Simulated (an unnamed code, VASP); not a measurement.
# H12C35 (amorphous C:H with 26 at. % H): VASP beside the unnamed code, part 2 of 2

One calculation is typed for both programs; each brings its own data sets. How far apart do they land? Of the first pair: The structure shown is the start of the unnamed-code relaxation below; VASP solves that cell, so the two are compared at the walk's first step.

VASP 6.6.1 and the unnamed code.

So far: The starting structure; the unnamed code: relaxation, PBE with D3(BJ); VASP: single point, PBE with D3(BJ), start cell, pair 1.

**3. VASP: single point, PBE with D3(BJ), start cell, pair 1 (continued)**

Level of this step: PBE with D3(BJ); plane waves and PAW (C, H) (VASP).

Numbers of over 12 decimals in the logs are rounded to 6 here.

Parts of OUTCAR (step 3):

```text
  FREE ENERGIE OF THE ION-ELECTRON SYSTEM (eV)
  ---------------------------------------------------
  free  energy   TOTEN  =      -686.9102209974 eV

  energy  without entropy=     -686.8532707344  energy(sigma->0) =     -686.88174587
```

The run ends at a pressure of -2.33 GPa, with forces up to 3.2 eV/Å.

**4. Comparison**

Known differences besides the potentials themselves: the cutoff is 420 eV in the unnamed code and 520 eV in VASP (PREC = Accurate, projectors in real space). Total energies have different zeros and are not compared.

Forces on 9 of the 94 atoms, those with the largest forces and the largest differences (eV/Å; atoms numbered as in POSCAR):

| atom | unnamed code x, y, z | VASP x, y, z |
| --- | --- | --- |
| C14 | 1.700, -0.385, 0.790 | 1.763, -0.382, 0.852 |
| C21 | 1.292, 1.454, 2.514 | 1.300, 1.459, 2.514 |
| C22 | -1.406, 0.521, -1.363 | -1.501, 0.553, -1.386 |
| C27 | -2.033, 2.377, -0.193 | -2.026, 2.380, -0.182 |
| C35 | -1.650, -1.242, 1.158 | -1.670, -1.247, 1.181 |
| C45 | 0.131, -1.433, -2.011 | 0.129, -1.439, -2.007 |
| C64 | -0.865, 2.071, 0.700 | -0.854, 2.053, 0.686 |
| C66 | 0.188, -1.260, -1.893 | 0.199, -1.271, -1.913 |
| C69 | -0.082, -1.956, -1.648 | -0.110, -1.992, -1.637 |

The forces differ by 16 meV/Å r.m.s., which is 2.2 % of the r.m.s. force of 0.727 eV/Å (both taken over all components).

**5. The unnamed code: relaxation, PBE with D3(BJ)**

This run makes the geometry at which the two programs are then compared. The cell compared in this pair holds 725.21 Å³, against 762.77 Å³ for the pair before.

The structure compared here is the end of the unnamed-code relaxation.

This is the run of step 2 again, met here at its other cell.

**6. VASP: single point, PBE with D3(BJ), relaxed cell, pair 2**

The same cell, functional, mesh and smearing now go to VASP, with its own data sets.

Input file INCAR:

```
SYSTEM = H12C35
PREC = Accurate
ENCUT = 600
EDIFF = 1E-06
NELM = 120
ISMEAR = -1
SIGMA = 0.025
LREAL = Auto
ALGO = Normal
GGA = PE
IVDW = 12
NBANDS = 224
LORBIT = 11
LWAVE = .FALSE.
LCHARG = .FALSE.
ISIF = 2
LASPH = .TRUE.
GGA_COMPAT = .FALSE.
EFERMI = MIDGAP
NCORE = 2
```

Input file POSCAR:

```
H12C35
1.0
    8.9705490000     -0.1531910000     -0.0071240000
   -0.1531910000      8.9930000000     -0.2136510000
   -0.0071240000     -0.2136510000      8.9972960000
C H
70 24
Direct
    0.8238200000      0.6575500000      0.4848500000
    0.9603000000      0.4534300000      0.5767200000
    0.3390000000      0.2418200000      0.5403400000
    0.2720300000      0.0264200000      0.7984500000
    0.8173700000      0.3643400000      0.5257300000
    0.9559000000      0.6274500000      0.5705000000
    0.2627600000      0.3917400000      0.2879800000
    0.3675300000      0.1714900000      0.1321500000
    0.7894600000      0.5403900000      0.3383200000
    0.6139000000      0.2900600000      0.8916400000
    0.7704200000      0.7063300000      0.3385100000
    0.3285400000      0.3496000000      0.6698800000
    0.8832900000      0.9940900000      0.0892600000
    0.5070400000      0.7124100000      0.2075900000
    0.6520300000      0.9242600000      0.2280100000
    0.7738600000      0.3710800000      0.6904700000
    0.8715000000      0.4556100000      0.2081600000
    0.0684500000      0.2874700000      0.9654800000
    0.2254900000      0.1477000000      0.4934300000
    0.0600000000      0.6267700000      0.0699400000
    0.1176200000      0.4112200000      0.3479600000
    0.3864300000      0.7426000000      0.1339600000
    0.6152000000      0.3004300000      0.2370000000
    0.6059400000      0.7006100000      0.9363200000
    0.9983800000      0.3432600000      0.2435300000
    0.9951100000      0.2626200000      0.8367700000
    0.0811600000      0.9870000000      0.2862500000
    0.5713600000      0.7185600000      0.5714100000
    0.1727200000      0.0236700000      0.4253400000
    0.5381200000      0.8104200000      0.4633900000
[... 58 atom lines left out ...]
    0.5953800000      0.1325000000      0.0655200000
    0.1324500000      0.7590300000      0.2768200000
    0.8587000000      0.7582100000      0.2740300000
    0.3031000000      0.9311000000      0.0414900000
    0.5289100000      0.2084900000      0.9219300000
    0.8290400000      0.3869700000      0.9471200000
```

Input file KPOINTS:

```
Automatic mesh
0
Gamma
1 1 1
0 0 0
```

Potentials, in the order of the species: C and H (PBE family, release 64).

Run with:

```sh
$ mpirun -np 8 vasp_gam
```

What it wrote:

```text
[... set-up lines as in an earlier step ...]
 entering main loop
       N       E                     dE             d eps       ncg     rms          rms(c)
DAV:   1     0.213465552607E+04    0.21347E+04   -0.18617E+05   448   0.149E+03
DAV:   2    -0.511148791378E+03   -0.26458E+04   -0.24701E+04   552   0.323E+02
DAV:   3    -0.723462909358E+03   -0.21231E+03   -0.20789E+03   560   0.886E+01
DAV:   4    -0.728995105937E+03   -0.55322E+01   -0.54946E+01   552   0.154E+01
[...]
DAV:  18    -0.683499745941E+03   -0.25344E-06   -0.93619E-05   552   0.294E-02    0.388E-02
DAV:  19    -0.683499736103E+03    0.98381E-05   -0.35900E-05   528   0.150E-02    0.833E-03
DAV:  20    -0.683499737065E+03   -0.96159E-06   -0.16216E-06   432   0.508E-03
   1 F= -.69515575E+03 E0= -.69515470E+03  d E =-.210503E-02
```

From OUTCAR (step 6):

```text
  FREE ENERGIE OF THE ION-ELECTRON SYSTEM (eV)
  ---------------------------------------------------
  free  energy   TOTEN  =      -695.1557478755 eV

  energy  without entropy=     -695.1536428473  energy(sigma->0) =     -695.15469536
```

The run ends at a pressure of -0.04 GPa, with forces up to 0.086 eV/Å.

**7. Comparison**

What differs besides the data sets and the points named for the pairs above, as far as they apply: the cutoff is 420 eV in the unnamed code and 600 eV in VASP (PREC = Accurate, projectors in real space). Total energies have different zeros and are not compared.

The two programs side by side:

| quantity | unnamed code | VASP | difference |
| --- | --- | --- | --- |
| pressure (GPa) | -0.01 | -0.04 | +0.03 |
| gap on the k mesh (eV) | 0.288 | 0.288 | 0.000 |

The largest component of a force difference here is 80 meV/Å. A gap on the mesh is an upper bound, since the band edges may lie between its points.

**8. What came out**

```yaml
r_m_s_force_difference_single_point_pbe_with_d3_bj_start_cell_pair_1: 2.2 % of the r.m.s. force
r_m_s_force_difference_single_point_pbe_with_d3_bj_relaxed_cell_pair_2: 16 meV/Å
```

**Reading.** The r.m.s. force difference is 16 meV/Å (single point, PBE with D3(BJ), relaxed cell, pair 2), beyond the 12 meV/Å picked in this series as the mark of a large difference. What causes the difference of the single point, PBE with D3(BJ), relaxed cell, pair 2 pair stays open here. Such differences can come from data sets, numerical settings and the points named under the comparisons, not from the functional's error against experiment.

[Lines on the potential files, build, host, timing and source positions are cut from VASP's logs without a mark.]

[Logs are printed without paths, hosts, clocks, repeated set-up lines and the standing remarks that a program may print on its own settings, such as how far it seeks lower states.]

[Hosts, paths, dates, database ids (printed as entryN), source tags and the programs' standing remarks are cut or masked in the printed files.]

[VASP runs that did not converge can be left out without a line of their own.]
